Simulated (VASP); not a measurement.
Calculation: PBE GGA, VASP's PBE PAW potentials (set 64) (plane waves; VASP).

VASP ran on this input.

KPOINTS:
```
Automatic mesh
0
gamma
1 1 1
```

INCAR:
```
! general
SYSTEM  = Cr atom
PREC    = Normal
ENCUT   = 520   ! plane-wave cut-off (eV)
LREAL   = F   ! projection in real space or not
LASPH   = T   ! aspherical one-centre terms
ISYM    = 0

! electronic loop
EDIFF   = 1E-6   ! SCF stop (eV)
NELM    = 100
ALGO    = Normal   ! blocked Davidson
LMAXMIX = 4

! smearing
ISMEAR  = 0   ! Gaussian
SIGMA   = 0.01

! functional
GGA     = PE   ! PBE

! spin
ISPIN   = 2   ! spin-polarised
MAGMOM  = 6
NUPDOWN = 6

! output
LWAVE   = T
LCHARG  = F
LORBIT  = 10
```

### POSCAR
```
Cr atom
1
   12.0000000000     0.0000000000     0.0000000000
    0.0000000000    12.5000000000     0.0000000000
    0.0000000000     0.0000000000    13.0000000000
Cr
1
Direct
  0.0000000000   0.0000000000   0.0000000000
```

POTCAR, in this order: Cr_pv (PBE.64 set). Program: vasp_gam.

What VASP printed:

File OSZICAR:
```
       N       E                     dE             d eps       ncg     rms          rms(c)
DAV:   1     0.154433911470E+03    0.15443E+03   -0.25922E+03    62   0.483E+02
DAV:   2     0.127419965282E+02   -0.14169E+03   -0.13735E+03    75   0.180E+02
DAV:   3    -0.220347520330E+01   -0.14945E+02   -0.14893E+02    80   0.649E+01
DAV:   4    -0.453328706507E+01   -0.23298E+01   -0.23296E+01    62   0.145E+01
DAV:   5    -0.464490936566E+01   -0.11162E+00   -0.11160E+00    73   0.335E+00    0.816E+00
DAV:   6    -0.208285982587E+01    0.25620E+01   -0.83481E+00    52   0.242E+01    0.484E+00
DAV:   7    -0.356223039302E+01   -0.14794E+01   -0.70723E-01    62   0.588E+00    0.127E+00
DAV:   8    -0.468309360614E+01   -0.11209E+01   -0.28189E-01    52   0.383E+00    0.563E-01
DAV:   9    -0.541916064058E+01   -0.73607E+00   -0.41468E-01    60   0.342E+00    0.134E-01
DAV:  10    -0.540863333834E+01    0.10527E-01   -0.89006E-03    78   0.689E-01    0.109E-01
DAV:  11    -0.540244859384E+01    0.61847E-02   -0.39523E-04    70   0.129E-01    0.576E-02
DAV:  12    -0.540500552889E+01   -0.25569E-02   -0.21800E-04    62   0.959E-02    0.238E-02
DAV:  13    -0.541519727016E+01   -0.10192E-01   -0.42852E-04    62   0.112E-01    0.189E-02
DAV:  14    -0.543194341938E+01   -0.16746E-01   -0.28463E-03    78   0.289E-01    0.764E-03
DAV:  15    -0.544199567079E+01   -0.10052E-01   -0.11314E-03    52   0.170E-01    0.898E-03
DAV:  16    -0.544529672975E+01   -0.33011E-02   -0.11499E-04    62   0.578E-02    0.255E-03
DAV:  17    -0.544571267715E+01   -0.41595E-03   -0.10073E-05    62   0.198E-02    0.319E-03
DAV:  18    -0.544602700413E+01   -0.31433E-03   -0.20927E-06    52   0.844E-03    0.174E-03
DAV:  19    -0.544663414646E+01   -0.60714E-03   -0.65898E-06    57   0.116E-02    0.158E-03
DAV:  20    -0.544675742418E+01   -0.12328E-03   -0.17745E-06    52   0.106E-02    0.823E-04
DAV:  21    -0.544680350576E+01   -0.46082E-04   -0.16176E-06    52   0.729E-03    0.449E-04
DAV:  22    -0.544683625941E+01   -0.32754E-04   -0.85811E-07    52   0.376E-03    0.241E-04
DAV:  23    -0.544684897220E+01   -0.12713E-04   -0.30885E-07    44   0.343E-03    0.207E-04
DAV:  24    -0.544685041700E+01   -0.14448E-05   -0.36668E-07    44   0.304E-03    0.157E-04
DAV:  25    -0.544685754509E+01   -0.71281E-05   -0.19146E-07    44   0.262E-03    0.141E-04
DAV:  26    -0.544686418942E+01   -0.66443E-05   -0.13798E-07    44   0.200E-03    0.933E-05
DAV:  27    -0.544686963925E+01   -0.54498E-05   -0.34411E-08    44   0.101E-03    0.717E-05
DAV:  28    -0.544687138206E+01   -0.17428E-05   -0.10031E-08    52   0.504E-04    0.552E-05
DAV:  29    -0.544687216573E+01   -0.78367E-06   -0.60445E-09    44   0.306E-04
   1 F= -.54468722E+01 E0= -.54468722E+01  d E =-.115523E-24  mag=     6.0000
```

OUTCAR:
```
------------------------ aborting loop because EDIFF is reached ----------------------------------------
  FORCE on cell =-STRESS in cart. coord.  units (eV):
  Direction    XX          YY          ZZ          XY          YZ          ZX
  --------------------------------------------------------------------------------------
  Total       -0.0109025     -0.0104495     -0.0088727     -0.0000005     -0.0000011      0.0000003
  in kB       -0.0089578     -0.0085856     -0.0072900     -0.0000004     -0.0000009      0.0000003
  external PRESSURE =      -0.0082778 kB  Pullay stress =       0.0000000 kB
  volume of cell :     1950.00
      direct lattice vectors                 reciprocal lattice vectors
    12.000000000  0.000000000  0.000000000     0.083333333  0.000000000  0.000000000
     0.000000000 12.500000000  0.000000000     0.000000000  0.080000000  0.000000000
     0.000000000  0.000000000 13.000000000     0.000000000  0.000000000  0.076923077
 POSITION                                       TOTAL-FORCE (eV/Angst)
 -----------------------------------------------------------------------------------
      0.00000      0.00000      0.00000        -0.000002     -0.000001     -0.000000
 -----------------------------------------------------------------------------------
    total drift:                               -0.000002     -0.000001     -0.000000
  FREE ENERGIE OF THE ION-ELECTRON SYSTEM (eV)
  ---------------------------------------------------
  free  energy   TOTEN  =        -5.4468721657 eV

  energy  without entropy=       -5.4468721657  energy(sigma->0) =       -5.44687217

 total charge

# of ion       s       p       d       tot
------------------------------------------
    1        0.252   5.974   4.342  10.569

 magnetization (x)

# of ion       s       p       d       tot
------------------------------------------
    1        0.252   0.002   4.342   4.596
```
(Selected blocks of OUTCAR.)

The atom is in its septet ground state, 3d⁵4s¹, with all six valence electrons spin-up.

The cell is a free atom in a box.
